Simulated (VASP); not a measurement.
Computed with PBE GGA, VASP's PBE PAW potentials (set 64) (plane waves; VASP).

VASP input:

KPOINTS:
```
Automatic mesh
0
Gamma
1 1 1
0 0 0
```

INCAR:
```
NELM  =  100
ISYM  =  0
SYSTEM  =  AlGa31As32
LASPH  =  .TRUE.   ! aspherical one-centre terms
LWAVE  =  .TRUE.
ENCUT  =  400   ! plane-wave cut-off (eV)
NELECT  =  258.0
EDIFF  =  1E-5
NSW  =  60   ! most ionic steps
LCHARG  =  .FALSE.
EDIFFG  =  -0.03
ISMEAR  =  0
LMAXMIX  =  4
ISIF  =  2   ! forces and stress, cell fixed
PREC  =  Normal
GGA  =  PE   ! PBE
SIGMA  =  0.05   ! width (eV)
NELMIN  =  4
LREAL  =  Auto
ALGO  =  Fast
IBRION  =  2   ! conjugate gradients
```

### POSCAR
```
AlGa31As32
1
   11.5222104216     0.0000000000     0.0000000000
    0.0000000000    11.5222104216    -0.0000000000
   -0.0000000000    -0.0000000000    11.5222104216
Ga As Al
31 32 1
Direct
  0.5000000000   0.0000000000   0.0000000000
  0.7500000000   0.2500000000   0.0000000000
  0.7500000000   0.0000000000   0.2500000000
  0.0000000000   0.0000000000   0.0000000000
  0.2500000000   0.2500000000   0.0000000000
  0.5000000000   0.5000000000   0.0000000000
  0.7500000000   0.7500000000   0.0000000000
  0.2500000000   0.0000000000   0.2500000000
  0.5000000000   0.2500000000   0.2500000000
  0.7500000000   0.5000000000   0.2500000000
  0.5000000000   0.0000000000   0.5000000000
  0.7500000000   0.2500000000   0.5000000000
  0.7500000000   0.0000000000   0.7500000000
  0.0000000000   0.5000000000   0.0000000000
  0.2500000000   0.7500000000   0.0000000000
  0.0000000000   0.2500000000   0.2500000000
  0.2500000000   0.5000000000   0.2500000000
  0.5000000000   0.7500000000   0.2500000000
  0.0000000000   0.0000000000   0.5000000000
  0.2500000000   0.2500000000   0.5000000000
  0.7500000000   0.7500000000   0.5000000000
  0.2500000000   0.0000000000   0.7500000000
  0.5000000000   0.2500000000   0.7500000000
  0.7500000000   0.5000000000   0.7500000000
  0.0000000000   0.7500000000   0.2500000000
  0.0000000000   0.5000000000   0.5000000000
  0.2500000000   0.7500000000   0.5000000000
  0.0000000000   0.2500000000   0.7500000000
  0.2500000000   0.5000000000   0.7500000000
  0.5000000000   0.7500000000   0.7500000000
  0.0000000000   0.7500000000   0.7500000000
  0.6250000000   0.1250000000   0.1250000000
  0.8750000000   0.3750000000   0.1250000000
  0.8750000000   0.1250000000   0.3750000000
  0.1250000000   0.1250000000   0.1250000000
  0.3750000000   0.3750000000   0.1250000000
  0.6250000000   0.6250000000   0.1250000000
  0.8750000000   0.8750000000   0.1250000000
  0.3750000000   0.1250000000   0.3750000000
  0.6254130000   0.3791350000   0.3785160000
  0.8750000000   0.6250000000   0.3750000000
  0.6250000000   0.1250000000   0.6250000000
  0.8750000000   0.3750000000   0.6250000000
  0.8750000000   0.1250000000   0.8750000000
  0.1250000000   0.6250000000   0.1250000000
  0.3750000000   0.8750000000   0.1250000000
  0.1250000000   0.3750000000   0.3750000000
  0.3759360000   0.6266890000   0.3753570000
  0.6250000000   0.8750000000   0.3750000000
  0.1250000000   0.1250000000   0.6250000000
  0.3760740000   0.3791450000   0.6264650000
  0.6228940000   0.6213760000   0.6265390000
  0.8750000000   0.8750000000   0.6250000000
  0.3750000000   0.1250000000   0.8750000000
  0.6250000000   0.3750000000   0.8750000000
  0.8750000000   0.6250000000   0.8750000000
  0.1250000000   0.8750000000   0.3750000000
  0.1250000000   0.6250000000   0.6250000000
  0.3750000000   0.8750000000   0.6250000000
  0.1250000000   0.3750000000   0.8750000000
  0.3750000000   0.6250000000   0.8750000000
  0.6250000000   0.8750000000   0.8750000000
  0.1250000000   0.8750000000   0.8750000000
  0.4995300000   0.4975620000   0.5034130000
```

POTCAR, in this order: Ga As Al (PBE.64 set). Program: vasp_gam.

The run wrote:

OSZICAR:
```
       N       E                     dE             d eps       ncg     rms          rms(c)
DAV:   1     0.154412931223E+04    0.15441E+04   -0.93389E+04   324   0.112E+03
DAV:   2    -0.615556708666E+02   -0.16057E+04   -0.15345E+04   408   0.201E+02
DAV:   3    -0.254400742029E+03   -0.19285E+03   -0.18705E+03   384   0.709E+01
DAV:   4    -0.261530790252E+03   -0.71300E+01   -0.70300E+01   376   0.139E+01
DAV:   5    -0.261713370782E+03   -0.18258E+00   -0.18181E+00   400   0.217E+00    0.211E+01
RMM:   6    -0.255898140060E+03    0.58152E+01   -0.84554E+00   324   0.400E+00    0.124E+01
RMM:   7    -0.255135702522E+03    0.76244E+00   -0.12229E+01   324   0.471E+00    0.290E+00
RMM:   8    -0.255054829722E+03    0.80873E-01   -0.21978E+00   324   0.253E+00    0.108E+00
RMM:   9    -0.254988622527E+03    0.66207E-01   -0.28364E-01   328   0.871E-01    0.263E-01
RMM:  10    -0.255000273107E+03   -0.11651E-01   -0.71717E-02   328   0.391E-01    0.361E-01
RMM:  11    -0.254993585406E+03    0.66877E-02   -0.25848E-02   324   0.258E-01    0.630E-02
RMM:  12    -0.254994533080E+03   -0.94767E-03   -0.71490E-03   328   0.122E-01    0.117E-01
RMM:  13    -0.254993968842E+03    0.56424E-03   -0.94055E-04   324   0.579E-02    0.498E-02
RMM:  14    -0.254993909854E+03    0.58988E-04   -0.79139E-04   326   0.388E-02    0.496E-03
RMM:  15    -0.254993916493E+03   -0.66388E-05   -0.87570E-05   306   0.174E-02
   1 F= -.25499392E+03 E0= -.25499392E+03  d E =-.254994E+03
       N       E                     dE             d eps       ncg     rms          rms(c)
DAV:   1    -0.255032882443E+03   -0.38973E-01   -0.14385E+00   368   0.211E+00    0.391E-01
RMM:   2    -0.255040291429E+03   -0.74090E-02   -0.88269E-02   324   0.513E-01    0.129E-01
RMM:   3    -0.255041202310E+03   -0.91088E-03   -0.12291E-02   328   0.201E-01    0.729E-02
RMM:   4    -0.255041267796E+03   -0.65486E-04   -0.23270E-03   331   0.854E-02    0.302E-02
RMM:   5    -0.255041317953E+03   -0.50157E-04   -0.52273E-04   349   0.399E-02    0.190E-02
RMM:   6    -0.255041324149E+03   -0.61962E-05   -0.87699E-05   288   0.180E-02
   2 F= -.25504132E+03 E0= -.25504132E+03  d E =-.474077E-01
       N       E                     dE             d eps       ncg     rms          rms(c)
DAV:   1    -0.255044762881E+03   -0.34449E-02   -0.28562E-01   352   0.942E-01    0.177E-01
RMM:   2    -0.255046273461E+03   -0.15106E-02   -0.17944E-02   324   0.233E-01    0.576E-02
RMM:   3    -0.255046470272E+03   -0.19681E-03   -0.25514E-03   328   0.927E-02    0.325E-02
RMM:   4    -0.255046485886E+03   -0.15614E-04   -0.46427E-04   327   0.392E-02    0.143E-02
RMM:   5    -0.255046496528E+03   -0.10641E-04   -0.10987E-04   296   0.188E-02    0.857E-03
RMM:   6    -0.255046498117E+03   -0.15891E-05   -0.18909E-05   211   0.846E-03
   3 F= -.25504650E+03 E0= -.25504650E+03  d E =-.525816E-01
       N       E                     dE             d eps       ncg     rms          rms(c)
DAV:   1    -0.255048422118E+03   -0.19256E-02   -0.82443E-02   352   0.529E-01    0.101E-01
RMM:   2    -0.255048882527E+03   -0.46041E-03   -0.56711E-03   324   0.133E-01    0.310E-02
RMM:   3    -0.255048954390E+03   -0.71864E-04   -0.85243E-04   328   0.535E-02    0.192E-02
RMM:   4    -0.255048958647E+03   -0.42571E-05   -0.14364E-04   326   0.220E-02    0.855E-03
RMM:   5    -0.255048961402E+03   -0.27542E-05   -0.31768E-05   226   0.104E-02
   4 F= -.25504896E+03 E0= -.25504896E+03  d E =-.246328E-02
       N       E                     dE             d eps       ncg     rms          rms(c)
DAV:   1    -0.255049139726E+03   -0.18108E-03   -0.24371E-02   368   0.288E-01    0.555E-02
RMM:   2    -0.255049279971E+03   -0.14024E-03   -0.17123E-03   324   0.734E-02    0.171E-02
RMM:   3    -0.255049302855E+03   -0.22884E-04   -0.26505E-04   328   0.298E-02    0.107E-02
RMM:   4    -0.255049304460E+03   -0.16056E-05   -0.44452E-05   250   0.122E-02
   5 F= -.25504930E+03 E0= -.25504930E+03  d E =-.280634E-02
       N       E                     dE             d eps       ncg     rms          rms(c)
DAV:   1    -0.255049814933E+03   -0.51208E-03   -0.10982E-02   342   0.199E-01    0.397E-02
RMM:   2    -0.255049868132E+03   -0.53199E-04   -0.70339E-04   324   0.492E-02    0.144E-02
RMM:   3    -0.255049878906E+03   -0.10774E-04   -0.12144E-04   315   0.205E-02    0.894E-03
RMM:   4    -0.255049878942E+03   -0.36493E-07   -0.15134E-05   200   0.795E-03
   6 F= -.25504988E+03 E0= -.25504988E+03  d E =-.574482E-03
       N       E                     dE             d eps       ncg     rms          rms(c)
DAV:   1    -0.255050021220E+03   -0.14231E-03   -0.20746E-02   344   0.274E-01    0.545E-02
RMM:   2    -0.255050122304E+03   -0.10108E-03   -0.13453E-03   324   0.677E-02    0.195E-02
RMM:   3    -0.255050143933E+03   -0.21630E-04   -0.23679E-04   343   0.284E-02    0.124E-02
RMM:   4    -0.255050144055E+03   -0.12168E-06   -0.28937E-05   222   0.110E-02
   7 F= -.25505014E+03 E0= -.25505014E+03  d E =-.839595E-03
       N       E                     dE             d eps       ncg     rms          rms(c)
DAV:   1    -0.255050317436E+03   -0.17350E-03   -0.11525E-02   360   0.202E-01    0.363E-02
RMM:   2    -0.255050373214E+03   -0.55778E-04   -0.68323E-04   324   0.479E-02    0.124E-02
RMM:   3    -0.255050384337E+03   -0.11123E-04   -0.11621E-04   298   0.200E-02    0.821E-03
RMM:   4    -0.255050384854E+03   -0.51697E-06   -0.15484E-05   202   0.789E-03
   8 F= -.25505038E+03 E0= -.25505038E+03  d E =-.240799E-03
```

File OUTCAR:
```
------------------------ aborting loop because EDIFF is reached ----------------------------------------
  FORCE on cell =-STRESS in cart. coord.  units (eV):
  Direction    XX          YY          ZZ          XY          YZ          ZX
  --------------------------------------------------------------------------------------
  Total       31.5062249     31.5023973     31.5017829      0.0612638     -0.0031864      0.0276715
  in kB       32.9989062     32.9948972     32.9942537      0.0641663     -0.0033373      0.0289825
  external PRESSURE =      32.9960190 kB  Pullay stress =       0.0000000 kB
  volume of cell :     1529.70
      direct lattice vectors                 reciprocal lattice vectors
    11.522210422  0.000000000  0.000000000     0.086788903  0.000000000  0.000000000
     0.000000000 11.522210422  0.000000000     0.000000000  0.086788903  0.000000000
     0.000000000  0.000000000 11.522210422     0.000000000  0.000000000  0.086788903
  FREE ENERGIE OF THE ION-ELECTRON SYSTEM (eV)
  ---------------------------------------------------
  free  energy   TOTEN  =      -255.0503848537 eV

  energy  without entropy=     -255.0503848537  energy(sigma->0) =     -255.05038485

 reached required accuracy - stopping structural energy minimisation
```
(Selected blocks of OUTCAR.)

CONTCAR:
```
AlGa31As32
   1.00000000000000
    11.5222104216000005    0.0000000000000000    0.0000000000000000
     0.0000000000000000   11.5222104216000005    0.0000000000000000
     0.0000000000000000    0.0000000000000000   11.5222104216000005
  Ga              As              Al
    31    32     1
Direct
     0.5000011144115886    0.0001645537409543    0.0002018767642710
     0.7499630441766996    0.2498506658954599    0.0001259374214980
     0.7499304430221069    0.9998098869159899    0.2501338844464789
     0.9999790580464309    0.9999772665375460    0.9999698565621431
     0.2502356943710485    0.2501170484369775    0.0004140264339166
     0.4998985060904644    0.4998864498018646    0.0002160513483956
     0.7499294111110524    0.7499770591098019    0.0001448008110769
     0.2502071566424917    0.0004594035714735    0.2502012206309094
     0.5002354025523950    0.2507202948990673    0.2507622512485153
     0.7499103577731376    0.5005471007298113    0.2503605372429435
     0.4999268232885078    0.0000772664889085    0.4999085078588206
     0.7498214166812771    0.2502645150271867    0.5003932028533203
     0.7499424912734579    0.0001590817862895    0.7498962090592856
     0.9999223500074427    0.5000076139861757    0.0003049385119393
     0.2499057986146063    0.7500782640335569    0.0000916852662780
     0.0002793011835674    0.2501625562209637    0.2501338207980904
     0.2504437528744082    0.4999915741492716    0.2504180711600707
     0.5004073549202493    0.7499880293132561    0.2502196533871894
     0.9998539644065343    0.9999856464620747    0.5000590507901200
     0.2503232805725805    0.2504022194214545    0.5000505652065430
     0.7494140265360305    0.7493976367859713    0.5002455253799584
     0.2500241005438897    0.9998600880901913    0.7499358106988527
     0.5003030972233692    0.2500903779316387    0.7500252586763548
     0.7501652133509108    0.4993649906942932    0.7503498747362914
     0.9998326086643671    0.7500146080027430    0.2501109836944276
     0.0000506863227812    0.4999419474390720    0.4998827027959424
     0.2501646633564191    0.7500010997720694    0.5002556385716399
     0.9999660065131702    0.2499152986468430    0.7499551365221653
     0.2495362020168863    0.5007227367016864    0.7504533567265191
     0.4996637822551232    0.7500015435928507    0.7501372095853220
     0.0000220449875525    0.7501311923839518    0.7498792969282591
     0.6248411367708869    0.1251736729499442    0.1253915647196200
     0.8748388737728494    0.3751044263408123    0.1252709205064799
     0.8748863821474753    0.1251676892502464    0.3751124249994968
     0.1250002148453936    0.1250143724691737    0.1250166472593896
     0.3751636900208991    0.3750436443016347    0.1253008996025289
     0.6249522610214936    0.6249753793058476    0.1250029400624197
     0.8749792932670106    0.8750148977037637    0.1249952717260025
     0.3751604465958898    0.1253011504791981    0.3751207879521887
     0.6246120851389431    0.3759653279806970    0.3759306801334908
     0.8749885389556171    0.6251058919128732    0.3752171447371129
     0.6249186747195897    0.1249974533188658    0.6249476903397516
     0.8751693093227699    0.3749759862075530    0.6250125006069686
     0.8749965053829373    0.1249699615975479    0.8750045821519600
     0.1250875471466745    0.6248646524027117    0.1252517473739843
     0.3751002932337305    0.8750358004534914    0.1252092462613864
     0.1251704206515128    0.3750849848878896    0.3750695935799722
     0.3755951380059345    0.6247383021021528    0.3756111680706232
     0.6250488527433942    0.8749318998417132    0.3752166693055876
     0.1251137062414223    0.1250466061127283    0.6248947225233917
     0.3752216259766789    0.3757117664971681    0.6251094730224788
     0.6244557101485274    0.6242596473453048    0.6251142882146105
     0.8747326143952691    0.8748738057844593    0.6248746725771135
     0.3750575787072283    0.1250682106883406    0.8749864102237421
     0.6249789289663773    0.3748752878005746    0.8752825220843163
     0.8750442751655834    0.6249556377668686    0.8750436620148199
     0.1250977798236216    0.8750689041269155    0.3751139042567934
     0.1248550008844359    0.6251004416476469    0.6248953280562236
     0.3750580623157996    0.8750567610600710    0.6249899411078630
     0.1249354413035895    0.3750034031275067    0.8751985231365480
     0.3749617375367016    0.6250860979818220    0.8752954112499389
     0.6249209488516591    0.8750799008655488    0.8750313907192155
     0.1249714974167561    0.8750234752611673    0.8749910738310971
     0.4996732747328111    0.5001635438583646    0.5005492554753507
```

The cell is charged, with a uniform compensating background. The supercell is sampled at Γ alone, which is coarse: total energies, pressure and levels can be off, energies of defects by several tenths of an eV.

The cell is a supercell with a defect, built from GaAs (zinc blende): Al_Ga, charge -2. Al has as many valence electrons as the Ga it replaces, and the two extra electrons fill the host's conduction-band edge, not a level of the defect, so this is not a true charge state of a localised defect. The run is not spin-polarised, so no state with unpaired spins was tried.
